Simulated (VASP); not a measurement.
Input:

```xyz
2
Lattice="1.4476 -2.5073 0.0000 1.4476 2.5073 0.0000 0.0000 0.0000 4.5854" Properties=species:S:1:pos:R:3 pbc="T T T"
Ti     1.4476     0.8358     1.1464
Ti     1.4476    -0.8358     3.4391
```

The numbers are results of PBE GGA, VASP's PBE PAW potentials (set 64) (plane waves; VASP), not measurements. Numerical set-up: 500 eV cut-off, 14×14×8 Γ-centred mesh, first-order Methfessel-Paxton smearing of 0.10 eV, potentials Ti_sv.

Energy and stress use the plane-wave basis of the starting cell. That cell is already compressed, with a computed pressure of about 4.9 GPa.

Task: The ions, cell shape and volume at an external pressure of 10.0 GPa are relaxed. Predict the relaxed structure.

Result: 
```xyz
2
Lattice="1.4302 -2.4772 0.0000 1.4302 2.4772 0.0000 0.0000 0.0000 4.5308" Properties=species:S:1:pos:R:3 pbc="T T T"
Ti     1.4302     0.8257     1.1327
Ti     1.4302    -0.8257     3.3981
```
Space group P6_3/mmc (194), at a tolerance of 0.03 Å.

Task: How do energy and volume change from the first to the last step?

Result: The energy (σ→0) changes by +27.2 meV/atom and the volume by -3.5 %, in 3 ionic steps.

The compound is Ti in the hcp structure. This run relaxes it under an external pressure of 10 GPa. Symmetry was kept, so distortions that lower it aren't found.
